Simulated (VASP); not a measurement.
# Ir3Os (Pm-3m) in VASP: relaxation of volume and atoms at fixed shape with PBEsol

Aim: the relaxation of volume and atoms at fixed shape of Ir3Os with PBEsol.

All numbers are computed with VASP 6.6.1; they aren't measurements. Logs are shortened: lines on timing, memory, paths and dates and some standing lists are left out, and cuts for length are marked.

## (1) The cell of the first run

It takes space group Pm-3m (No. 221, cubic). Conventional cell: a = 3.827 Å, b = 3.827 Å, c = 3.827 Å, α = 90.00°, β = 90.00°, γ = 90.00°. Within 3.6 Å of Ir (site symmetry 4/mmm) lie 8 Ir at 2.71 Å and 4 Os at 2.71 Å. Within 3.6 Å of Os (site symmetry m-3m) lie 12 Ir at 2.71 Å.

## (2) Relaxation of volume and atoms at fixed shape, PBEsol

File INCAR:

```
  PREC = Accurate
  ENCUT = 600
  EDIFF = 1E-7
  ISMEAR = 1
  SIGMA = 0.05
  LREAL = False
  LASPH = True
  NELM = 120
  ALGO = Normal
  ISIF = 8
  LWAVE = False
  LCHARG = False
  GGA = PS
  IBRION = 2
  NSW = 80
  EDIFFG = -0.03
  GGA_COMPAT = False
  NELMIN = 4
```

File KPOINTS:

```
regular mesh
0
Gamma
  7 7 7
```

File POSCAR:

```
Ir3Os
1.0
    3.8275000000      0.0000000000      0.0000000000
    0.0000000000      3.8275000000      0.0000000000
    0.0000000000      0.0000000000      3.8275000000
Ir Os
3 1
Direct
    0.0000000000      0.0000000000      0.0000000000
    0.0000000000      0.5000000000      0.5000000000
    0.5000000000      0.0000000000      0.5000000000
    0.5000000000      0.5000000000      0.0000000000
```

Potentials or basis: VASP PAW PBE potentials, release 64 (Ir, Os).

On the command line:

```bash
cat potpaw_PBE.64/Ir/POTCAR potpaw_PBE.64/Os/POTCAR > POTCAR
mpirun -np 1 vasp_std > vasp.out
```

OUTCAR:

```text
PREC = Accurate
   ENCUT = 600
   EDIFF = 1E-7
   ISMEAR = 1
   LREAL = False
   LASPH = True
   NELM = 120
   ISIF = 8
   GGA = PS
   IBRION = 2
   NSW = 80
   EDIFFG = -0.03
   NELMIN = 4

 ion  position               nearest neighbor table
   1  0.000  0.000  0.000-   2 2.71   3 2.71   4 2.71   2 2.71   3 2.71   2 2.71   4 2.71   2 2.71
                             3 2.71   4 2.71   3 2.71   4 2.71
   2  0.000  0.500  0.500-   1 2.71   3 2.71   4 2.71   1 2.71   4 2.71   1 2.71   3 2.71   1 2.71
                             3 2.71   4 2.71   4 2.71   3 2.71
   3  0.500  0.000  0.500-   1 2.71   2 2.71   4 2.71   1 2.71   4 2.71   2 2.71   4 2.71   4 2.71
                             1 2.71   2 2.71   1 2.71   2 2.71
   4  0.500  0.500  0.000-   1 2.71   2 2.71   3 2.71   2 2.71   3 2.71   1 2.71   3 2.71   3 2.71
                             1 2.71   2 2.71   2 2.71   1 2.71

  LATTYP: Found a simple cubic cell.
 ALAT       =     3.8275000000

  Lattice vectors:

 A1 = (   3.8275000000,   0.0000000000,   0.0000000000)
 A2 = (   0.0000000000,   3.8275000000,   0.0000000000)
 A3 = (   0.0000000000,   0.0000000000,   3.8275000000)

Analysis of symmetry for initial positions (statically):
=====================================================================
 Subroutine PRICEL returns:
 Original cell was already a primitive cell.

 Routine SETGRP: Setting up the symmetry group for a
 simple cubic supercell.

 Subroutine GETGRP returns: Found 48 space group operations
 (whereof 16 operations were pure point group operations)
 out of a pool of 48 trial point group operations.

The static configuration has the point symmetry D_4h.
 The point group associated with its full space group is O_h .

Analysis of symmetry for dynamics (positions and initial velocities):
=====================================================================
 Subroutine PRICEL returns:
 Original cell was already a primitive cell.

 Routine SETGRP: Setting up the symmetry group for a
 simple cubic supercell.

 Subroutine GETGRP returns: Found 48 space group operations
 (whereof 16 operations were pure point group operations)
 out of a pool of 48 trial point group operations.

The dynamic configuration has the point symmetry D_4h.
 The point group associated with its full space group is O_h .

 Subroutine INISYM returns: Found 48 space group operations
 (whereof 16 operations are pure point group operations),
 and found     1 'primitive' translations

[... 85 lines left out ...]
   ISTART =      0    job   : 0-new  1-cont  2-samecut
   ICHARG =      2    charge: 1-file 2-atom 10-const
   ISPIN  =      1    spin polarized calculation?
   LNONCOLLINEAR =      F non collinear calculations
   LSORBIT =      F    spin-orbit coupling
   LASPH  =      T    aspherical Exc in radial PAW
   ENCUT  =  600.0 eV  44.10 Ry    6.64 a.u.   7.64  7.64  7.64*2*pi/ulx,y,z
   NELM   =    120;   NELMIN=  4; NELMDL= -5     # of ELM steps
   EDIFF  = 0.1E-06   stopping-criterion for ELM
   LREAL  =      F    real-space projection
   EDIFFG = -.3E-01   stopping-criterion for IOM
   NSW    =     80    number of steps for IOM
   IBRION =      2    ionic relax: 0-MD 1-quasi-New 2-CG
   NFREE  =      1    steps in history (QN), initial steepest desc. (CG)
   ISIF   =      8    stress and relaxation
   ISYM   =      2    0-nonsym 1-usesym 2-fastsym
   POTIM  = 0.5000    time-step for ionic-motion
   TEBEG  =    0.0;   TEEND  =   0.0 temperature during run
   PSTRESS=    0.0 pullay stress
   NELECT =      35.0000    total number of electrons
   NUPDOWN=      -1.0000    fix difference up-down
   EMIN   =  10.00;   EMAX   =-10.00  energy-range for DOS
   EFERMI =   0.00;   METHOD = LEGACY
   ISMEAR =     1;   SIGMA  =   0.05  broadening in eV -4-tet -1-fermi 0-gaus
   EFERMI_NEDOS =   21; number of points for ismear=-14 and -15
   IALGO  =     38    algorithm
   IMIX   =      4    mixing-type and parameters
     AMIX     =   0.40;   BMIX     =  1.00
     AMIX_MAG =   1.60;   BMIX_MAG =  1.00
  volume/ion in A,a.u.               =      14.02        94.60
  Fermi-wavevector in a.u.,A,eV,Ry     =   1.399101  2.643917 26.633171  1.957483
  Thomas-Fermi vector in A             =   2.522193
   LORBIT       =      0    0 simple, 1 ext, 2 COOP (PROOUT), +10 PAW based schemes
   GGA     = PS    functional components
   LHFCALC =     F    Hartree Fock is set to
   AEXX    =    0.0000 exact exchange contribution
   IVDW    =     0    specifies the selected vdW correction
   LEPSILON=     F    determine dielectric tensor
   LRPA    =     F    only Hartree local field effects (RPA)
 conjugate gradient relaxation of ions
 non-spin polarized calculation
 Methfessel and Paxton  Order N= 1 SIGMA  =   0.05
  energy-cutoff  :      600.00
  volume of cell :       56.07
 maximum number of plane-waves:      1883
 NGX is ok and might be reduce to    32
   NGX = 15   NGY = 15   NGZ = 15

--------------------------------------- Ionic step        1  -------------------------------------------

 number of electron      35.0000005 magnetization

 Free energy of the ion-electron system (eV)
  ---------------------------------------------------
  ext. energy  EPLUGINS =         0.00000000
  ---------------------------------------------------
  free energy    TOTEN  =       -41.52488066 eV

  energy without entropy =      -41.52138976  energy(sigma->0) =      -41.52371703

------------------------ aborting loop because EDIFF is reached ----------------------------------------

  FORCE on cell =-STRESS in cart. coord.  units (eV):
  Direction    XX          YY          ZZ          XY          YZ          ZX
  --------------------------------------------------------------------------------------
  -------------------------------------------------------------------------------------
  Total        0.2652505      0.2652505      0.2652505      0.0000000      0.0000000      0.0000000
  in kB        7.5791627      7.5791627      7.5791627      0.0000000      0.0000000      0.0000000
  external PRESSURE =       7.5791627 kB  Pullay stress =       0.0000000 kB
[... 63 lines left out ...]
--------------------------------------- Ionic step        3  -------------------------------------------

 number of electron      35.0000005 magnetization

 Free energy of the ion-electron system (eV)
  ---------------------------------------------------
  ext. energy  EPLUGINS =         0.00000000
  ---------------------------------------------------
  free energy    TOTEN  =       -41.52512600 eV

  energy without entropy =      -41.52163804  energy(sigma->0) =      -41.52396335

 E-fermi :  10.1599     XC(G=0): -14.1410

 val. band max:       10.1576896398   @ k =   0.4286   0.1429   0.1429
 cond. band min:      10.1695899207   @ k =   0.4286   0.2857   0.1429
 fundamental gap:      0.0119002809
 Fermi energy:        10.1598824451

 k-point     1 :       0.0000    0.0000    0.0000
  band No.  band energies     occupation
      1      -1.1053      2.00000
      2       2.1071      2.00000
      3       2.1534      2.00000
      4       2.1534      2.00000
      5       2.7373      2.00000
      6       2.7373      2.00000
[... 500 lines left out ...]
  FREE ENERGIE OF THE ION-ELECTRON SYSTEM (eV)
  ---------------------------------------------------
  free  energy   TOTEN  =       -41.5251260044 eV

  energy  without entropy=      -41.5216380416  energy(sigma->0) =      -41.52396335

 reached required accuracy - stopping structural energy minimisation
```

OSZICAR:

```text
N       E                     dE             d eps       ncg     rms          rms(c)
DAV:   1     0.391196647755E+03    0.39120E+03   -0.17270E+04   840   0.183E+03
DAV:   2    -0.105758495243E+02   -0.40177E+03   -0.38960E+03   840   0.519E+02
[... 29 lines left out ...]
DAV:   4    -0.415251044588E+02    0.10803E-02   -0.60953E-03  1220   0.902E-01    0.697E-02
DAV:   5    -0.415251361649E+02   -0.31706E-04   -0.42421E-04  1085   0.190E-01    0.370E-02
DAV:   6    -0.415251261523E+02    0.10013E-04   -0.25561E-05  1094   0.516E-02    0.283E-02
DAV:   7    -0.415251257994E+02    0.35293E-06   -0.24078E-05  1310   0.386E-02    0.457E-03
DAV:   8    -0.415251260276E+02   -0.22825E-06   -0.75879E-07  1013   0.815E-03    0.413E-03
DAV:   9    -0.415251260044E+02    0.23213E-07   -0.70983E-08   465   0.236E-03
   3 F= -.41525126E+02 E0= -.41523963E+02  d E =-.245348E-03
```

Wall time 41 s (1 thread of Intel Xeon 8481C, shared host); peak memory 0.19 GiB.

What came out:

* Free energy: -41.5251 eV
* Relaxed volume: 14.04 Å³/atom
* Relaxed cell: a = 3.830 Å, b = 3.830 Å, c = 3.830 Å, α = 90.00°, β = 90.00°, γ = 90.00°
* Space group after relaxing (to 0.1 Å): Pm-3m (No. 221)
* Energy gained by relaxing: 0.1 meV/atom
* Ionic steps: 3
* Pressure after relaxing: 0.0 GPa
* Band gap on the k mesh: zero (an odd number of electrons rules out a gap without spin polarisation)

Step by step:
```
step  energy change (eV)  largest force (eV/Å)  pressure (GPa)  volume (Å³)
   1              0.0000                0.0000            0.76        56.07
   2              0.0039                0.0000           -3.03        56.61
   3             -0.0002                0.0000            0.02        56.18
```

Final structure:
```
Ir Os
1.0
     3.82989    0.00000    0.00000
     0.00000    3.82989    0.00000
     0.00000    0.00000    3.82989
Ir Os
3 1
Direct
  0.00000 0.00000 0.00000
  0.00000 0.50000 0.50000
  0.50000 0.00000 0.50000
  0.50000 0.50000 0.00000
```

Levels at points of the mesh, in eV from the Fermi level:
| k point | band 15 | band 16 | band 17 | band 18 | band 19 | band 20 |
| --- | --- | --- | --- | --- | --- | --- |
| (0.00, 0.00, 0.00) | 1.42 | 1.42 | 1.42 | 1.42 | 1.71 | 1.71 |

Caveat: the PAW data sets were made with another functional, which shifts forces and pressure a little; spin-orbit coupling is left out, which moves the levels of the heavy elements.
